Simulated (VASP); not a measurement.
# NaGeCl3 (Pm-3m) in VASP: single point with LDA

Aim: the single point of NaGeCl3 with LDA.

All numbers are computed with VASP 6.6.1; they aren't measurements. Logs are shortened: lines on timing, memory, paths and dates and some standing lists are left out, and cuts for length are marked.

## (1) Starting point

Symmetry: Pm-3m, No. 221, cubic system. The conventional cell has a = 5.312 Å, b = 5.312 Å, c = 5.312 Å, α = 90.00°, β = 90.00°, γ = 90.00°. Na (site symmetry m-3m) has 12 Cl at 3.76 Å as nearest neighbours. Ge (site symmetry m-3m) is surrounded by 6 Cl at 2.66 Å. Cl (site symmetry 4/mmm) has 2 Ge at 2.66 Å as nearest neighbours.

The cell was built by a generator and needn't be a form met in nature.

## (2) Single point, LDA

File INCAR:

```
  ALGO = Normal
  EDIFF = 1E-6
  ENCUT = 520
  GGA = CA
  ISIF = 2
  ISMEAR = 0
  LASPH = T
  LCHARG = F
  LREAL = F
  LWAVE = F
  NBANDS = 29
  NELM = 60
  PREC = Accurate
  SIGMA = 0.1
```

File KPOINTS:

```
k-points
0
Gamma
  4 4 4
```

File POSCAR:

```
NaGeCl3
1.0
    5.3116000000      0.0000000000      0.0000000000
    0.0000000000      5.3116000000      0.0000000000
    0.0000000000      0.0000000000      5.3116000000
Na Ge Cl
1 1 3
Direct
    0.0000000000      0.0000000000      0.0000000000
    0.5000000000      0.5000000000      0.5000000000
    0.5000000000      0.5000000000      0.0000000000
    0.5000000000      0.0000000000      0.5000000000
    0.0000000000      0.5000000000      0.5000000000
```

Potentials or basis: VASP PAW LDA potentials, release 64 (Na_pv, Ge_d, Cl).

Run with:

```
> cat potpaw_LDA.64/Na_pv/POTCAR potpaw_LDA.64/Ge_d/POTCAR potpaw_LDA.64/Cl/POTCAR > POTCAR
> mpirun -np 1 vasp_std > vasp.out
```

OUTCAR:

```text
EDIFF = 1E-6
   ENCUT = 520
   GGA = CA
   ISIF = 2
   ISMEAR = 0
   LASPH = T
   LREAL = F
   NELM = 60
   PREC = Accurate

 ion  position               nearest neighbor table
   1  0.000  0.000  0.000-
   2  0.500  0.500  0.500-   3 2.66   4 2.66   5 2.66   3 2.66   4 2.66   5 2.66
   3  0.500  0.500  0.000-   2 2.66   2 2.66
   4  0.500  0.000  0.500-   2 2.66   2 2.66
   5  0.000  0.500  0.500-   2 2.66   2 2.66

  LATTYP: Found a simple cubic cell.
 ALAT       =     5.3116000000

  Lattice vectors:

 A1 = (   5.3116000000,   0.0000000000,   0.0000000000)
 A2 = (   0.0000000000,   5.3116000000,   0.0000000000)
 A3 = (   0.0000000000,   0.0000000000,   5.3116000000)

Analysis of symmetry for initial positions (statically):
=====================================================================
 Subroutine PRICEL returns:
 Original cell was already a primitive cell.

 Routine SETGRP: Setting up the symmetry group for a
 simple cubic supercell.

 Subroutine GETGRP returns: Found 48 space group operations
 (whereof 48 operations were pure point group operations)
 out of a pool of 48 trial point group operations.

The static configuration has the point symmetry O_h .

Analysis of symmetry for dynamics (positions and initial velocities):
=====================================================================
 Subroutine PRICEL returns:
 Original cell was already a primitive cell.

 Routine SETGRP: Setting up the symmetry group for a
 simple cubic supercell.

 Subroutine GETGRP returns: Found 48 space group operations
 (whereof 48 operations were pure point group operations)
 out of a pool of 48 trial point group operations.

The dynamic configuration has the point symmetry O_h .

 Subroutine INISYM returns: Found 48 space group operations
 (whereof 48 operations are pure point group operations),
 and found     1 'primitive' translations

----------------------------------------------------------------------------------------

                                     Primitive cell

  volume of cell :     149.8567

  direct lattice vectors                    reciprocal lattice vectors
     5.311600000  0.000000000  0.000000000     0.188267189  0.000000000  0.000000000
     0.000000000  5.311600000  0.000000000     0.000000000  0.188267189  0.000000000
     0.000000000  0.000000000  5.311600000     0.000000000  0.000000000  0.188267189

  length of vectors
     5.311600000  5.311600000  5.311600000     0.188267189  0.188267189  0.188267189

  position of ions in fractional coordinates (direct lattice)
     0.000000000  0.000000000  0.000000000
     0.500000000  0.500000000  0.500000000
     0.500000000  0.500000000  0.000000000
     0.500000000  0.000000000  0.500000000
     0.000000000  0.500000000  0.500000000

  ion indices of the primitive-cell ions
   primitive index   ion index
                 1           1
                 2           2
                 3           3
                 4           4
                 5           5

----------------------------------------------------------------------------------------

 KPOINTS: k-points

Automatic generation of k-mesh.
 Grid dimensions read from file:
 generate k-points for:    4    4    4

 Generating k-lattice:

  Cartesian coordinates                     Fractional coordinates (reciprocal lattice)
     0.047066797  0.000000000  0.000000000     0.250000000  0.000000000  0.000000000
     0.000000000  0.047066797  0.000000000     0.000000000  0.250000000  0.000000000
     0.000000000  0.000000000  0.047066797     0.000000000  0.000000000  0.250000000

  Length of vectors
     0.047066797  0.047066797  0.047066797

  Shift w.r.t. Gamma in fractional coordinates (k-lattice)
     0.000000000  0.000000000  0.000000000

 Subroutine IBZKPT returns following result:
 ===========================================

 Found     10 irreducible k-points:

 Following reciprocal coordinates:
            Coordinates               Weight
  0.000000  0.000000  0.000000      1.000000
  0.250000  0.000000  0.000000      6.000000
  0.500000  0.000000  0.000000      3.000000
  0.250000  0.250000  0.000000     12.000000
  0.500000  0.250000  0.000000     12.000000
  0.500000  0.500000  0.000000      3.000000
  0.250000  0.250000  0.250000      8.000000
  0.500000  0.250000  0.250000     12.000000
  0.500000  0.500000  0.250000      6.000000
  0.500000  0.500000  0.500000      1.000000
   k-points           NKPTS =     10   k-points in BZ     NKDIM =     10   number of bands    NBANDS=     29
   number of dos      NEDOS =    301   number of ions     NIONS =      5
   total plane-waves  NPLWV =  64000
   dimension x,y,z NGX =    40 NGY =   40 NGZ =   40
   dimension x,y,z NGXF=    80 NGYF=   80 NGZF=   80
   ions per type =               1   1   3
   NGX,Y,Z   is equivalent  to a cutoff of  12.52, 12.52, 12.52 a.u.
   NGXF,Y,Z  is equivalent  to a cutoff of  25.04, 25.04, 25.04 a.u.
 SYSTEM =  unknown system
   PREC   = accura    normal or accurate (medium, high low for compatibility)
   ISTART =      0    job   : 0-new  1-cont  2-samecut
   ICHARG =      2    charge: 1-file 2-atom 10-const
   ISPIN  =      1    spin polarized calculation?
   LNONCOLLINEAR =      F non collinear calculations
   LSORBIT =      F    spin-orbit coupling
   LASPH  =      T    aspherical Exc in radial PAW
   ENCUT  =  520.0 eV  38.22 Ry    6.18 a.u.   9.88  9.88  9.88*2*pi/ulx,y,z
   NELM   =     60;   NELMIN=  2; NELMDL= -5     # of ELM steps
   EDIFF  = 0.1E-05   stopping-criterion for ELM
   LREAL  =      F    real-space projection
   EDIFFG = 0.1E-04   stopping-criterion for IOM
   NSW    =      0    number of steps for IOM
   IBRION =     -1    ionic relax: 0-MD 1-quasi-New 2-CG
   NFREE  =      0    steps in history (QN), initial steepest desc. (CG)
   ISIF   =      2    stress and relaxation
   ISYM   =      2    0-nonsym 1-usesym 2-fastsym
   POTIM  = 0.5000    time-step for ionic-motion
   TEBEG  =    0.0;   TEEND  =   0.0 temperature during run
   PSTRESS=    0.0 pullay stress
   NELECT =      42.0000    total number of electrons
   NUPDOWN=      -1.0000    fix difference up-down
   EMIN   =  10.00;   EMAX   =-10.00  energy-range for DOS
   EFERMI =   0.00;   METHOD = LEGACY
   ISMEAR =     0;   SIGMA  =   0.10  broadening in eV -4-tet -1-fermi 0-gaus
   EFERMI_NEDOS =   21; number of points for ismear=-14 and -15
   IALGO  =     38    algorithm
   IMIX   =      4    mixing-type and parameters
     AMIX     =   0.40;   BMIX     =  1.00
     AMIX_MAG =   1.60;   BMIX_MAG =  1.00
  volume/ion in A,a.u.               =      29.97       202.26
  Fermi-wavevector in a.u.,A,eV,Ry     =   1.071353  2.024563 15.616728  1.147797
  Thomas-Fermi vector in A             =   2.207091
   LORBIT       =      0    0 simple, 1 ext, 2 COOP (PROOUT), +10 PAW based schemes
   GGA     = CA    functional components
   LHFCALC =     F    Hartree Fock is set to
   AEXX    =    0.0000 exact exchange contribution
   IVDW    =     0    specifies the selected vdW correction
   LEPSILON=     F    determine dielectric tensor
   LRPA    =     F    only Hartree local field effects (RPA)
 non-spin polarized calculation
 Gauss-broadening in eV      SIGMA  =   0.10
  energy-cutoff  :      520.00
  volume of cell :      149.86
 maximum number of plane-waves:      4076
 NGX is ok and might be reduce to    40
   NGX = 19   NGY = 19   NGZ = 19

 number of electron      41.9999974 magnetization

 Free energy of the ion-electron system (eV)
  ---------------------------------------------------
  ext. energy  EPLUGINS =         0.00000000
  ---------------------------------------------------
  free energy    TOTEN  =       -18.37153005 eV

  energy without entropy =      -18.37153005  energy(sigma->0) =      -18.37153005

 E-fermi :   1.6647     XC(G=0):  -7.9615

 val. band max:        1.2235021262   @ k =   0.5000   0.5000   0.5000
 cond. band min:       2.1412592460   @ k =   0.5000   0.5000   0.5000
 fundamental gap:      0.9177571197
 Fermi energy:         1.6647317987

 k-point     1 :       0.0000    0.0000    0.0000
  band No.  band energies     occupation
      1     -24.1500      2.00000
      2     -24.1500      2.00000
      3     -24.1374      2.00000
      4     -24.1374      2.00000
      5     -24.1374      2.00000
      6     -23.9327      2.00000
[... 21 lines left out ...]
     28       7.0756      0.00000
     29       7.0756      0.00000

 k-point     2 :       0.2500    0.0000    0.0000
  band No.  band energies     occupation
      1     -24.1500      2.00000
      2     -24.1491      2.00000
      3     -24.1374      2.00000
      4     -24.1374      2.00000
      5     -24.1374      2.00000
      6     -23.9328      2.00000
[... 21 lines left out ...]
     28       7.3541      0.00000
     29       7.3633      0.00000

 k-point     3 :       0.5000    0.0000    0.0000
  band No.  band energies     occupation
      1     -24.1500      2.00000
      2     -24.1482      2.00000
      3     -24.1375      2.00000
      4     -24.1375      2.00000
      5     -24.1374      2.00000
      6     -23.9329      2.00000
[... 21 lines left out ...]
     28       7.2528      0.00000
     29       7.5661      0.00000

 k-point     4 :       0.2500    0.2500    0.0000
  band No.  band energies     occupation
      1     -24.1496      2.00000
      2     -24.1487      2.00000
      3     -24.1375      2.00000
      4     -24.1374      2.00000
      5     -24.1374      2.00000
      6     -23.9328      2.00000
[... 149 lines left out ...]
     28       7.4501      0.00000
     29       8.8842      0.00000

 k-point     9 :       0.5000    0.5000    0.2500
  band No.  band energies     occupation
      1     -24.1482      2.00000
      2     -24.1473      2.00000
      3     -24.1375      2.00000
      4     -24.1375      2.00000
      5     -24.1375      2.00000
      6     -23.9329      2.00000
[... 21 lines left out ...]
     28       7.2865      0.00000
     29       8.9487      0.00000

 k-point    10 :       0.5000    0.5000    0.5000
  band No.  band energies     occupation
      1     -24.1473      2.00000
      2     -24.1473      2.00000
      3     -24.1375      2.00000
      4     -24.1375      2.00000
      5     -24.1375      2.00000
      6     -23.9328      2.00000
[... 21 lines left out ...]
     28       7.6110      0.00000
     29       8.6084      0.00000

------------------------ aborting loop because EDIFF is reached ----------------------------------------

  FORCE on cell =-STRESS in cart. coord.  units (eV):
  Direction    XX          YY          ZZ          XY          YZ          ZX
  --------------------------------------------------------------------------------------
  -------------------------------------------------------------------------------------
  Total       -3.2743346     -3.2743346     -3.2743346     -0.0000000     -0.0000000     -0.0000000
  in kB      -35.0072144    -35.0072144    -35.0072144     -0.0000000     -0.0000000     -0.0000000
  external PRESSURE =     -35.0072144 kB  Pullay stress =       0.0000000 kB

 VOLUME and BASIS-vectors are now :
 -----------------------------------------------------------------------------
  energy-cutoff  :      520.00
  volume of cell :      149.86
      direct lattice vectors                 reciprocal lattice vectors
     5.311600000  0.000000000  0.000000000     0.188267189  0.000000000  0.000000000
     0.000000000  5.311600000  0.000000000     0.000000000  0.188267189  0.000000000
     0.000000000  0.000000000  5.311600000     0.000000000  0.000000000  0.188267189

 POSITION                                       TOTAL-FORCE (eV/Angst)
 -----------------------------------------------------------------------------------
      0.00000      0.00000      0.00000         0.000000      0.000000      0.000000
      2.65580      2.65580      2.65580         0.000000      0.000000      0.000000
      2.65580      2.65580      0.00000         0.000000      0.000000      0.000000
      2.65580      0.00000      2.65580         0.000000      0.000000      0.000000
      0.00000      2.65580      2.65580         0.000000      0.000000      0.000000
 -----------------------------------------------------------------------------------
    total drift:                               -0.000000      0.000000     -0.000000

  FREE ENERGIE OF THE ION-ELECTRON SYSTEM (eV)
  ---------------------------------------------------
  free  energy   TOTEN  =       -18.3715300487 eV

  energy  without entropy=      -18.3715300487  energy(sigma->0) =      -18.37153005
```

It took 14 s on 1 thread of Intel Xeon 6975P-C (Granite Rapids), shared host; peak memory 0.21 GiB.

What came out:

| Quantity | Value |
| --- | --- |
| Free energy | -18.3715 eV |
| Pressure | -3.5 GPa |
| Band gap on the k mesh | 0.92 eV, direct |

A k mesh can miss the band edges. A hybrid or GW would open this gap; LDA tends to underestimate it.
